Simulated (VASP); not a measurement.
PbSe (rock salt): the mBJ gap over mesh and path against the volume, with the cell scaled uniformly; LDA's own equilibrium is at 27.584 Å³/atom. VASP (PAW), 400 eV cut-off, 9×9×9 Γ-centred mesh, Gaussian smearing of 0.050 eV, potentials Pb_d Se. mBJ is a potential without an energy functional, so only the levels count. Spin-orbit coupling is left out; it would narrow the gap markedly at the equilibrium volume, as lead is heavy.  Fit the value as a straight line in ln V.

```
V (Å³/atom)  mBJ gap over mesh and path (eV)
-----------  -------------------------------
24.274                                 0.117
25.101                                 0.295
25.929                                 0.454
26.756                                 0.597
27.584                                 0.724
28.411                                 0.838
```

Q: Fit the rows as the text says and predict the value at 29.239.

A: The slope against ln V is 4.58 eV, the volume deformation potential of this gap. The line misses the rows by up to 0.019 and gives 0.988 at 29.239. The run gave 0.938, -0.050 from the line, so the form doesn't hold that far.

Left out are failed runs and those whose mesh is unfit for this quantity.

The compound is PbSe in the rock salt structure.
